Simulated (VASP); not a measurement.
# Sr3Pb (Fm-3m) in VASP: further runs

The runs below take Sr3Pb through single point, relaxation of cell and atoms, with PBEsol.

Program: VASP 6.6.1. These are calculated values, not measurements. Logs are shortened: lines on timing, memory, paths and dates and some standing lists are left out, and cuts for length are marked.

## Step 1: The cell of the first run

The structure is cubic, space group Fm-3m (No. 225). Conventional cell: a = 8.571 Å, b = 8.571 Å, c = 8.571 Å, α = 90.00°, β = 90.00°, γ = 90.00°. Within 4.9 Å of Pb (site symmetry m-3m) lie 14 Sr at 3.71 to 4.29 Å. Within 4.9 Å of Sr (site symmetry m-3m) lie 8 Sr at 3.71 Å and 6 Pb at 4.29 Å. Sr (site symmetry -43m) has 4 Pb at 3.71 Å and 10 Sr at 3.71 to 4.29 Å within 4.9 Å.

## Step 2: Single point, PBEsol

INCAR reads:

```
ALGO = Normal ; EDIFF = 1E-7
ENCUT = 520 ; GGA = PS
ISIF = 2 ; ISMEAR = -1
LASPH = T ; LCHARG = F
LREAL = F ; LWAVE = F
NBANDS = 30 ; NELM = 100
PREC = Accurate ; SIGMA = 0.05
```

KPOINTS reads:

```
k-points
0
Gamma
  5 5 5
```

POSCAR reads:

```
Sr3Pb
1.0
    0.0000000000      4.2854723937      4.2854723937
    4.2854723937      0.0000000000      4.2854723937
    4.2854723937      4.2854723937      0.0000000000
Pb Sr
1 3
Direct
    0.0000000000      0.0000000000      0.0000000000
    0.5000000000      0.5000000000      0.5000000000
    0.2500000000      0.2500000000      0.2500000000
    0.7500000000      0.7500000000      0.7500000000
```

Potentials or basis: VASP PAW PBE potentials, release 64 (Pb_d, Sr_sv).

Run with:

```console
$ cat potpaw_PBE.64/Pb_d/POTCAR potpaw_PBE.64/Sr_sv/POTCAR > POTCAR
$ mpirun -np 1 vasp_std > vasp.out
```

OUTCAR:

```text
EDIFF = 1E-7
   ENCUT = 520
   GGA = PS
   ISIF = 2
   ISMEAR = -1
   LASPH = T
   LREAL = F
   NELM = 100
   PREC = Accurate

 ion  position               nearest neighbor table
   1  0.000  0.000  0.000-   4 3.71   4 3.71   4 3.71   3 3.71   3 3.71   3 3.71   4 3.71   3 3.71
                             2 4.29   2 4.29   2 4.29   2 4.29   2 4.29   2 4.29
   2  0.500  0.500  0.500-   3 3.71   3 3.71   3 3.71   4 3.71   4 3.71   4 3.71   4 3.71   3 3.71
                             1 4.29   1 4.29   1 4.29   1 4.29   1 4.29   1 4.29
   3  0.250  0.250  0.250-   1 3.71   1 3.71   1 3.71   2 3.71   2 3.71   2 3.71   2 3.71   1 3.71
                             4 4.29   4 4.29   4 4.29   4 4.29   4 4.29   4 4.29
   4  0.750  0.750  0.750-   2 3.71   2 3.71   2 3.71   1 3.71   1 3.71   1 3.71   2 3.71   1 3.71
                             3 4.29   3 4.29   3 4.29   3 4.29   3 4.29   3 4.29

  LATTYP: Found a face centered cubic cell.
 ALAT       =     8.5709447874

  Lattice vectors:

 A1 = (   0.0000000000,   4.2854723937,   4.2854723937)
 A2 = (   4.2854723937,   0.0000000000,   4.2854723937)
 A3 = (   4.2854723937,   4.2854723937,   0.0000000000)

Analysis of symmetry for initial positions (statically):
=====================================================================
 Subroutine PRICEL returns:
 Original cell was already a primitive cell.

 Routine SETGRP: Setting up the symmetry group for a
 face centered cubic supercell.

 Subroutine GETGRP returns: Found 48 space group operations
 (whereof 48 operations were pure point group operations)
 out of a pool of 48 trial point group operations.

The static configuration has the point symmetry O_h .

Analysis of symmetry for dynamics (positions and initial velocities):
=====================================================================
 Subroutine PRICEL returns:
 Original cell was already a primitive cell.

 Routine SETGRP: Setting up the symmetry group for a
 face centered cubic supercell.

 Subroutine GETGRP returns: Found 48 space group operations
 (whereof 48 operations were pure point group operations)
 out of a pool of 48 trial point group operations.

The dynamic configuration has the point symmetry O_h .

 Subroutine INISYM returns: Found 48 space group operations
 (whereof 48 operations are pure point group operations),
 and found     1 'primitive' translations

----------------------------------------------------------------------------------------

                                     Primitive cell

  volume of cell :     157.4077

  direct lattice vectors                    reciprocal lattice vectors
     0.000000000  4.285472394  4.285472394    -0.116673252  0.116673252  0.116673252
     4.285472394  0.000000000  4.285472394     0.116673252 -0.116673252  0.116673252
     4.285472394  4.285472394  0.000000000     0.116673252  0.116673252 -0.116673252

  length of vectors
     6.060573180  6.060573180  6.060573180     0.202084000  0.202084000  0.202084000

  position of ions in fractional coordinates (direct lattice)
     0.000000000  0.000000000  0.000000000
     0.500000000  0.500000000  0.500000000
     0.250000000  0.250000000  0.250000000
     0.750000000  0.750000000  0.750000000

  ion indices of the primitive-cell ions
   primitive index   ion index
                 1           1
                 2           2
                 3           3
                 4           4

----------------------------------------------------------------------------------------

 KPOINTS: k-points

Automatic generation of k-mesh.
 Grid dimensions read from file:
 generate k-points for:    5    5    5

 Generating k-lattice:

  Cartesian coordinates                     Fractional coordinates (reciprocal lattice)
    -0.023334650  0.023334650  0.023334650     0.200000000  0.000000000  0.000000000
     0.023334650 -0.023334650  0.023334650     0.000000000  0.200000000  0.000000000
     0.023334650  0.023334650 -0.023334650     0.000000000  0.000000000  0.200000000

  Length of vectors
     0.040416800  0.040416800  0.040416800

  Shift w.r.t. Gamma in fractional coordinates (k-lattice)
     0.000000000  0.000000000  0.000000000

 Subroutine IBZKPT returns following result:
 ===========================================

 Found     10 irreducible k-points:

 Following reciprocal coordinates:
            Coordinates               Weight
  0.000000  0.000000  0.000000      1.000000
  0.200000  0.000000  0.000000      8.000000
  0.400000  0.000000  0.000000      8.000000
  0.200000  0.200000  0.000000      6.000000
  0.400000  0.200000  0.000000     24.000000
 -0.400000  0.200000  0.000000     24.000000
 -0.200000  0.200000  0.000000     12.000000
  0.400000  0.400000  0.000000      6.000000
 -0.400000  0.400000  0.000000     12.000000
 -0.400000  0.400000  0.200000     24.000000
   k-points           NKPTS =     10   k-points in BZ     NKDIM =     10   number of bands    NBANDS=     30
   number of dos      NEDOS =    301   number of ions     NIONS =      4
   total plane-waves  NPLWV = 110592
   dimension x,y,z NGX =    48 NGY =   48 NGZ =   48
   dimension x,y,z NGXF=    96 NGYF=   96 NGZF=   96
   ions per type =               1   3
   NGX,Y,Z   is equivalent  to a cutoff of  13.17, 13.17, 13.17 a.u.
   NGXF,Y,Z  is equivalent  to a cutoff of  26.33, 26.33, 26.33 a.u.
 SYSTEM =  unknown system
   PREC   = accura    normal or accurate (medium, high low for compatibility)
   ISTART =      0    job   : 0-new  1-cont  2-samecut
   ICHARG =      2    charge: 1-file 2-atom 10-const
   ISPIN  =      1    spin polarized calculation?
   LNONCOLLINEAR =      F non collinear calculations
   LSORBIT =      F    spin-orbit coupling
   LASPH  =      T    aspherical Exc in radial PAW
   ENCUT  =  520.0 eV  38.22 Ry    6.18 a.u.  11.27 11.27 11.27*2*pi/ulx,y,z
   NELM   =    100;   NELMIN=  2; NELMDL= -5     # of ELM steps
   EDIFF  = 0.1E-06   stopping-criterion for ELM
   LREAL  =      F    real-space projection
   EDIFFG = 0.1E-05   stopping-criterion for IOM
   NSW    =      0    number of steps for IOM
   IBRION =     -1    ionic relax: 0-MD 1-quasi-New 2-CG
   NFREE  =      0    steps in history (QN), initial steepest desc. (CG)
   ISIF   =      2    stress and relaxation
   ISYM   =      2    0-nonsym 1-usesym 2-fastsym
   POTIM  = 0.5000    time-step for ionic-motion
   TEBEG  =    0.0;   TEEND  =   0.0 temperature during run
   PSTRESS=    0.0 pullay stress
   NELECT =      44.0000    total number of electrons
   NUPDOWN=      -1.0000    fix difference up-down
   EMIN   =  10.00;   EMAX   =-10.00  energy-range for DOS
   EFERMI =   0.00;   METHOD = LEGACY
   ISMEAR =    -1;   SIGMA  =   0.05  broadening in eV -4-tet -1-fermi 0-gaus
   EFERMI_NEDOS =   21; number of points for ismear=-14 and -15
   IALGO  =     38    algorithm
   IMIX   =      4    mixing-type and parameters
     AMIX     =   0.40;   BMIX     =  1.00
     AMIX_MAG =   1.60;   BMIX_MAG =  1.00
  volume/ion in A,a.u.               =      39.35       265.56
  Fermi-wavevector in a.u.,A,eV,Ry     =   1.070410  2.022783 15.589264  1.145779
  Thomas-Fermi vector in A             =   2.206120
   LORBIT       =      0    0 simple, 1 ext, 2 COOP (PROOUT), +10 PAW based schemes
   GGA     = PS    functional components
   LHFCALC =     F    Hartree Fock is set to
   AEXX    =    0.0000 exact exchange contribution
   IVDW    =     0    specifies the selected vdW correction
   LEPSILON=     F    determine dielectric tensor
   LRPA    =     F    only Hartree local field effects (RPA)
 non-spin polarized calculation
  energy-cutoff  :      520.00
  volume of cell :      157.41
 maximum number of plane-waves:      4279
 NGX is ok and might be reduce to    48
   NGX = 23   NGY = 23   NGZ = 23

 number of electron      44.0000001 magnetization

 Free energy of the ion-electron system (eV)
  ---------------------------------------------------
  ext. energy  EPLUGINS =         0.00000000
  ---------------------------------------------------
  free energy    TOTEN  =       -10.39290936 eV

  energy without entropy =      -10.36976787  energy(sigma->0) =      -10.38133862

 E-fermi :   3.3960     XC(G=0):  -8.6764

 val. band max:        3.3813982127   @ k =   0.4000   0.0000   0.0000
 cond. band min:       3.4123793440   @ k =  -0.2000   0.2000   0.0000
 fundamental gap:      0.0309811314
 Fermi energy:         3.3960101553

 k-point     1 :       0.0000    0.0000    0.0000
  band No.  band energies     occupation
      1     -33.1024      2.00000
      2     -32.8240      2.00000
      3     -32.8159      2.00000
      4     -15.2073      2.00000
      5     -15.2073      2.00000
      6     -15.2073      2.00000
[... 22 lines left out ...]
     29       6.7574      0.00000
     30       6.7574      0.00000

 k-point     2 :       0.2000    0.0000    0.0000
  band No.  band energies     occupation
      1     -33.1008      2.00000
      2     -32.8243      2.00000
      3     -32.8173      2.00000
      4     -15.2194      2.00000
      5     -15.2194      2.00000
      6     -15.2156      2.00000
[... 22 lines left out ...]
     29       6.4261      0.00000
     30       6.4261      0.00000

 k-point     3 :       0.4000    0.0000    0.0000
  band No.  band energies     occupation
      1     -33.0982      2.00000
      2     -32.8237      2.00000
      3     -32.8205      2.00000
      4     -15.2367      2.00000
      5     -15.2367      2.00000
      6     -15.2156      2.00000
[... 22 lines left out ...]
     29       5.8617      0.00000
     30       5.8617      0.00000

 k-point     4 :       0.2000    0.2000    0.0000
  band No.  band energies     occupation
      1     -33.1002      2.00000
      2     -32.8245      2.00000
      3     -32.8176      2.00000
      4     -15.2349      2.00000
      5     -15.2349      2.00000
      6     -15.1957      2.00000
[... 154 lines left out ...]
     29       5.6227      0.00000
     30       5.7804      0.00000

 k-point     9 :      -0.4000    0.4000    0.0000
  band No.  band energies     occupation
      1     -33.0963      2.00000
      2     -32.8246      2.00000
      3     -32.8216      2.00000
      4     -15.2694      2.00000
      5     -15.2663      2.00000
      6     -15.1787      2.00000
[... 22 lines left out ...]
     29       5.4298      0.00000
     30       6.2143      0.00000

 k-point    10 :      -0.4000    0.4000    0.2000
  band No.  band energies     occupation
      1     -33.0966      2.00000
      2     -32.8239      2.00000
      3     -32.8219      2.00000
      4     -15.2729      2.00000
      5     -15.2358      2.00000
      6     -15.2050      2.00000
[... 22 lines left out ...]
     29       5.4192      0.00000
     30       6.3025      0.00000

------------------------ aborting loop because EDIFF is reached ----------------------------------------

  FORCE on cell =-STRESS in cart. coord.  units (eV):
  Direction    XX          YY          ZZ          XY          YZ          ZX
  --------------------------------------------------------------------------------------
  -------------------------------------------------------------------------------------
  Total        0.0183164      0.0183164      0.0183164      0.0000000      0.0000000     -0.0000000
  in kB        0.1864336      0.1864336      0.1864336      0.0000000      0.0000000     -0.0000000
  external PRESSURE =       0.1864336 kB  Pullay stress =       0.0000000 kB

 VOLUME and BASIS-vectors are now :
 -----------------------------------------------------------------------------
  energy-cutoff  :      520.00
  volume of cell :      157.41
      direct lattice vectors                 reciprocal lattice vectors
     0.000000000  4.285472394  4.285472394    -0.116673252  0.116673252  0.116673252
     4.285472394  0.000000000  4.285472394     0.116673252 -0.116673252  0.116673252
     4.285472394  4.285472394  0.000000000     0.116673252  0.116673252 -0.116673252

 POSITION                                       TOTAL-FORCE (eV/Angst)
 -----------------------------------------------------------------------------------
      0.00000      0.00000      0.00000        -0.000000     -0.000000     -0.000000
      4.28547      4.28547      4.28547        -0.000000     -0.000000      0.000000
      2.14274      2.14274      2.14274        -0.000000      0.000000     -0.000000
      6.42821      6.42821      6.42821         0.000000      0.000000      0.000000
 -----------------------------------------------------------------------------------
    total drift:                               -0.000000     -0.000000     -0.000000

  FREE ENERGIE OF THE ION-ELECTRON SYSTEM (eV)
  ---------------------------------------------------
  free  energy   TOTEN  =       -10.3929093641 eV

  energy  without entropy=      -10.3697678718  energy(sigma->0) =      -10.38133862
```

It took 52 s on 1 thread of Intel Xeon Platinum 8124M at 3.00GHz (Skylake/Cascade Lake), shared host; peak memory 0.34 GiB.

Results:

```yaml
Free_energy: -10.3929 eV
Pressure: 0.0 GPa
Band_gap_on_the_k_mesh: zero (band 22 reaches 3.41 eV, above the bottom of band 23 at 2.72 eV)
```

Caveat: the PAW data sets were made with another functional, which shifts forces and pressure a little; spin-orbit coupling is left out, which moves the levels of the heavy elements.

## Step 3: Relaxation of cell and atoms, PBEsol

INCAR reads:

```
SYSTEM = Sr3Pb
  PREC = Accurate
  ENCUT = 600
  EDIFF = 1E-6
  ISMEAR = -1
  SIGMA = 0.05
  LREAL = .FALSE.
  LASPH = .TRUE.
  NELM = 100
  ALGO = Normal
  ISIF = 3
  LWAVE = .FALSE.
  LCHARG = .FALSE.
  GGA = PS
  IBRION = 2
  NSW = 50
  EDIFFG = -0.02
```

KPOINTS reads:

```
Automatic mesh
0
G
  5 5 5
  0 0 0
```

POSCAR is that of step 2.

Potentials or basis: VASP PAW PBE potentials, release 64 (Pb_d, Sr_sv).

Run with:

```console
$ cat potpaw_PBE.64/Pb_d/POTCAR potpaw_PBE.64/Sr_sv/POTCAR > POTCAR
$ mpirun -np 1 vasp_std > vasp.out
```

Wall time 44 s (1 thread of Intel Xeon Platinum 8124M at 3.00GHz (Skylake/Cascade Lake), shared host); peak memory 0.33 GiB.

The run converged. Its results:

```
Free energy             : -10.3926 eV
Pressure after relaxing : 0.0 GPa
Band gap on the k mesh  : zero (band 22 reaches 3.41 eV, above the bottom of band 23 at 2.72 eV)
```

Final structure:
```cif
data_structure
_symmetry_space_group_name_H-M 'P 1'
_symmetry_Int_Tables_number 1
_cell_length_a 6.0606
_cell_length_b 6.0606
_cell_length_c 6.0606
_cell_angle_alpha 60.000
_cell_angle_beta 60.000
_cell_angle_gamma 60.000
_cell_volume 157.41
loop_
_atom_site_label
_atom_site_type_symbol
_atom_site_fract_x
_atom_site_fract_y
_atom_site_fract_z
_atom_site_occupancy
Pb1 Pb 0.00000 0.00000 0.00000 1
Sr1 Sr 0.50000 0.50000 0.50000 1
Sr2 Sr 0.25000 0.25000 0.25000 1
Sr3 Sr 0.75000 0.75000 0.75000 1
```

Levels at points of the mesh, in eV from the Fermi level:
```
           k point  band 19  band 20  band 21  band 22  band 23  band 24  band 25  band 26
(0.00, 0.00, 0.00)    -1.77    -1.26    -1.26    -1.26    -0.13    -0.13     0.96     0.96
```

Caveat: the relaxation stopped at its first step, so nothing moved; the PAW data sets were made with another functional, which shifts forces and pressure a little; spin-orbit coupling is left out, which moves the levels of the heavy elements.
